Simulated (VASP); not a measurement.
These are PBE GGA, VASP's PBE PAW potentials (set 64) (plane waves; VASP) values and carry that method's errors. Each cell was relaxed at this level, without spin-orbit coupling.

### Question
Which of these comes out without a gap?
A) ZrS2, P-3m1 (164)
B) KF, Fm-3m (225)
C) ZrO2, P2_1/c (14)
D) Pb, Fm-3m (225)

### Answer
D, Pb, Fm-3m (225). The others have gaps of 3.60 eV (ZrO2, P2_1/c (14)), 5.95 eV (KF, Fm-3m (225)), 1.10 eV (ZrS2, P-3m1 (164)).
